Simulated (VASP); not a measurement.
Calculation: PBE GGA, VASP's PBE PAW potentials (set 64) (plane waves; VASP).

VASP ran on this input.

### KPOINTS
```
K-points
0
gamma
 4 5 3
```

INCAR:
```
# general
SYSTEM  = SiNi2
PREC    = Accurate
ENCUT   = 300
LREAL   = .False.   # projection in real space or not
LASPH   = .True.

# electronic loop
EDIFF   = 1E-6
NELM    = 100   # most electronic steps
ALGO    = Normal
LMAXMIX = 4

# smearing
ISMEAR  = 1
SIGMA   = 0.1

# functional
GGA     = PE

# ions
ISIF    = 2

# output
LWAVE   = .False.
LCHARG  = .False.
```

### POSCAR
```
SiNi2
1
    4.8567800000     0.0000000000     0.0000000000
    0.0000000000     3.6433490000     0.0000000000
    0.0000000000     0.0000000000     6.8998400000
Si Ni
4 8
Direct
  0.2908000000   0.2500000000   0.6133400000
  0.7092000000   0.7500000000   0.3866600000
  0.2092000000   0.7500000000   0.1133400000
  0.7908000000   0.2500000000   0.8866600000
  0.4578800000   0.2500000000   0.2927500000
  0.5421200000   0.7500000000   0.7072500000
  0.0421200000   0.7500000000   0.7927500000
  0.9578800000   0.2500000000   0.2072500000
  0.3288500000   0.2500000000   0.9395500000
  0.6711500000   0.7500000000   0.0604500000
  0.1711500000   0.7500000000   0.4395500000
  0.8288500000   0.2500000000   0.5604500000
```

POTCAR, in this order: Si Ni (PBE.64 set). Program: vasp_std.

What VASP printed:

File OUTCAR:
```
 ion  position               nearest neighbor table
   1  0.291  0.250  0.613-  11 2.26  11 2.26   9 2.26  12 2.27   6 2.29   6 2.29   5 2.36   7 2.51
                             7 2.51  12 2.64   4 3.07   4 3.07   2 3.15   2 3.15
   2  0.709  0.750  0.387-  12 2.26  12 2.26  10 2.26  11 2.27   5 2.29   5 2.29   6 2.36   8 2.51
                             8 2.51  11 2.64   3 3.07   3 3.07   1 3.15   1 3.15
   3  0.209  0.750  0.113-   9 2.26   9 2.26  11 2.26  10 2.27   8 2.29   8 2.29   7 2.36   5 2.51
                             5 2.51  10 2.64   2 3.07   2 3.07   4 3.15   4 3.15
   4  0.791  0.250  0.887-  10 2.26  10 2.26  12 2.26   9 2.27   7 2.29   7 2.29   8 2.36   6 2.51
                             6 2.51   9 2.64   1 3.07   1 3.07   3 3.15   3 3.15
   5  0.458  0.250  0.293-   2 2.29   2 2.29   1 2.36   8 2.50   8 2.50  11 2.51  11 2.51   3 2.51
                             3 2.51   9 2.52  12 2.58  10 2.64  10 2.64
   6  0.542  0.750  0.707-   1 2.29   1 2.29   2 2.36   7 2.50   7 2.50  12 2.51  12 2.51   4 2.51
                             4 2.51  10 2.52  11 2.58   9 2.64   9 2.64
   7  0.042  0.750  0.793-   4 2.29   4 2.29   3 2.36   6 2.50   6 2.50   9 2.51   9 2.51   1 2.51
                             1 2.51  11 2.52  10 2.58  12 2.64  12 2.64
   8  0.958  0.250  0.207-   3 2.29   3 2.29   4 2.36   5 2.50   5 2.50  10 2.51  10 2.51   2 2.51
                             2 2.51  12 2.52   9 2.58  11 2.64  11 2.64
   9  0.329  0.250  0.940-   3 2.26   3 2.26   1 2.26   4 2.27   7 2.51   7 2.51   5 2.52   8 2.58
                            10 2.60  10 2.60   6 2.64   6 2.64   4 2.64
  10  0.671  0.750  0.060-   4 2.26   4 2.26   2 2.26   3 2.27   8 2.51   8 2.51   6 2.52   7 2.58
                             9 2.60   9 2.60   5 2.64   5 2.64   3 2.64
  11  0.171  0.750  0.440-   1 2.26   1 2.26   3 2.26   2 2.27   5 2.51   5 2.51   7 2.52   6 2.58
                            12 2.60  12 2.60   8 2.64   8 2.64   2 2.64
  12  0.829  0.250  0.560-   2 2.26   2 2.26   4 2.26   1 2.27   6 2.51   6 2.51   8 2.52   5 2.58
                            11 2.60  11 2.60   7 2.64   7 2.64   1 2.64
  LATTYP: Found a simple orthorhombic cell.
 ALAT       =     3.6433490000
 B/A-ratio  =     1.3330537371
 C/A-ratio  =     1.8938180229
 Subroutine PRICEL returns:
 Original cell was already a primitive cell.
 Subroutine GETGRP returns: Found  8 space group operations
The static configuration has the point symmetry S_2 .
 The point group associated with its full space group is D_2h.
The dynamic configuration has the point symmetry S_2 .
 Subroutine INISYM returns: Found  8 space group operations
 Subroutine IBZKPT returns following result:
 Found     18 irreducible k-points:

 Following reciprocal coordinates:
            Coordinates               Weight
  0.000000  0.000000  0.000000      1.000000
  0.250000  0.000000  0.000000      2.000000
  0.500000  0.000000  0.000000      1.000000
  0.000000  0.200000  0.000000      2.000000
  0.250000  0.200000  0.000000      4.000000
  0.500000  0.200000  0.000000      2.000000
  0.000000  0.400000  0.000000      2.000000
  0.250000  0.400000  0.000000      4.000000
  0.500000  0.400000  0.000000      2.000000
  0.000000  0.000000  0.333333      2.000000
  0.250000  0.000000  0.333333      4.000000
  0.500000  0.000000  0.333333      2.000000
  0.000000  0.200000  0.333333      4.000000
  0.250000  0.200000  0.333333      8.000000
  0.500000  0.200000  0.333333      4.000000
  0.000000  0.400000  0.333333      4.000000
  0.250000  0.400000  0.333333      8.000000
  0.500000  0.400000  0.333333      4.000000
   k-points           NKPTS =     18   k-points in BZ     NKDIM =     18   number of bands    NBANDS=     57
   number of dos      NEDOS =    301   number of ions     NIONS =     12
   total plane-waves  NPLWV =  26880
   dimension x,y,z NGX =    28 NGY =   24 NGZ =   40
   dimension x,y,z NGXF=    56 NGYF=   48 NGZF=   80
   ions per type =               4   8
   PREC   = accura    normal or accurate (medium, high low for compatibility)
   ISTART =      0    job   : 0-new  1-cont  2-samecut
   ICHARG =      2    charge: 1-file 2-atom 10-const
   ISPIN  =      1    spin polarized calculation?
   LNONCOLLINEAR =      F non collinear calculations
   LSORBIT =      F    spin-orbit coupling
   INIWAV =      1    electr: 0-lowe 1-rand  2-diag
   ENCUT  =  300.0 eV  22.05 Ry    4.70 a.u.   6.86  5.15  9.74*2*pi/ulx,y,z
   NELM   =    100;   NELMIN=  2; NELMDL= -5     # of ELM steps
   EDIFF  = 0.1E-05   stopping-criterion for ELM
...
```

**OSZICAR**
```
       N       E                     dE             d eps       ncg     rms          rms(c)
DAV:   1     0.570092405686E+03    0.57009E+03   -0.28617E+04  2052   0.145E+03
DAV:   2    -0.270404653731E+02   -0.59713E+03   -0.57375E+03  2052   0.362E+02
DAV:   3    -0.801997561937E+02   -0.53159E+02   -0.50454E+02  2134   0.132E+02
DAV:   4    -0.822337154718E+02   -0.20340E+01   -0.20089E+01  2534   0.243E+01
DAV:   5    -0.822978142814E+02   -0.64099E-01   -0.64006E-01  2496   0.414E+00    0.358E+01
DAV:   6    -0.823737684616E+02   -0.75954E-01   -0.19987E+02  2502   0.131E+02    0.286E+01
DAV:   7    -0.714103632970E+02    0.10963E+02   -0.55272E+01  2255   0.799E+01    0.939E+00
DAV:   8    -0.730274343289E+02   -0.16171E+01   -0.11431E+01  3034   0.573E+01    0.135E+01
DAV:   9    -0.715981648122E+02    0.14293E+01   -0.47111E+00  2788   0.504E+01    0.348E+00
DAV:  10    -0.714840224503E+02    0.11414E+00   -0.68623E-01  2431   0.102E+01    0.118E+00
DAV:  11    -0.714827740583E+02    0.12484E-02   -0.13440E-01  2568   0.257E+00    0.470E-01
DAV:  12    -0.714824527681E+02    0.32129E-03   -0.12043E-02  2169   0.103E+00    0.219E-01
DAV:  13    -0.714828502989E+02   -0.39753E-03   -0.46242E-03  2787   0.657E-01    0.195E-01
DAV:  14    -0.714822416530E+02    0.60865E-03   -0.14822E-03  2889   0.556E-01    0.896E-02
DAV:  15    -0.714822576776E+02   -0.16025E-04   -0.28390E-04  2349   0.190E-01    0.506E-02
DAV:  16    -0.714822589875E+02   -0.13099E-05   -0.10538E-05  2298   0.288E-02    0.420E-02
DAV:  17    -0.714822333260E+02    0.25661E-04   -0.69618E-05  2834   0.827E-02    0.676E-03
DAV:  18    -0.714822340883E+02   -0.76231E-06   -0.77817E-06  2184   0.186E-02
   1 F= -.71482234E+02 E0= -.71479704E+02  d E =-.759069E-02
```

**OUTCAR**
```
------------------------ aborting loop because EDIFF is reached ----------------------------------------
  FORCE on cell =-STRESS in cart. coord.  units (eV):
  Direction    XX          YY          ZZ          XY          YZ          ZX
  --------------------------------------------------------------------------------------
  Total       13.5008814     15.4959025     15.4245763      0.0000000      0.0000000      0.0000000
  in kB      177.1676716    203.3476850    202.4116937      0.0000000      0.0000000      0.0000000
  external PRESSURE =     194.3090168 kB  Pullay stress =       0.0000000 kB
  volume of cell :      122.09
      direct lattice vectors                 reciprocal lattice vectors
     4.856780000  0.000000000  0.000000000     0.205897735  0.000000000  0.000000000
     0.000000000  3.643349000  0.000000000     0.000000000  0.274472745  0.000000000
     0.000000000  0.000000000  6.899840000     0.000000000  0.000000000  0.144930897
 POSITION                                       TOTAL-FORCE (eV/Angst)
 -----------------------------------------------------------------------------------
      1.41235      0.91084      4.23195         0.082771      0.000000      0.016377
      3.44443      2.73251      2.66789        -0.082771      0.000000     -0.016377
      1.01604      2.73251      0.78203        -0.082771      0.000000      0.016377
      3.84074      0.91084      6.11781         0.082771      0.000000     -0.016377
      2.22382      0.91084      2.01993        -0.007704     -0.000000     -0.125955
      2.63296      2.73251      4.87991         0.007704     -0.000000      0.125955
      0.20457      2.73251      5.46985         0.007704      0.000000     -0.125955
      4.65221      0.91084      1.42999        -0.007704     -0.000000      0.125955
      1.59715      0.91084      6.48274        -0.059677      0.000000     -0.055542
      3.25963      2.73251      0.41710         0.059677     -0.000000      0.055542
      0.83124      2.73251      3.03282         0.059677      0.000000     -0.055542
      4.02554      0.91084      3.86702        -0.059677      0.000000      0.055542
 -----------------------------------------------------------------------------------
    total drift:                                0.000000     -0.000000      0.000000
  FREE ENERGIE OF THE ION-ELECTRON SYSTEM (eV)
  ---------------------------------------------------
  free  energy   TOTEN  =       -71.4822340883 eV

  energy  without entropy=      -71.4746434022  energy(sigma->0) =      -71.47970386
```
(Selected blocks of OUTCAR.)

At this cut-off the stress carries a Pulay error, which pulls relaxed volumes low.

The structure comes from a computed database's SiNi2 entry; how it stands against other phases isn't given here. The cell was scaled from that entry's and not relaxed: it is compressed, hence the large positive pressure, which is no property of the compound at its equilibrium volume. The k-mesh is coarse (spacing up to 0.34 per Å, 2π included), so the numbers may not be converged in it. The run is one of a series of settings (KPOINTS 4×5×3 Γ-centred mesh against the base run), some of them coarse on purpose. The run is not spin-polarised, so no magnetic state was tried.
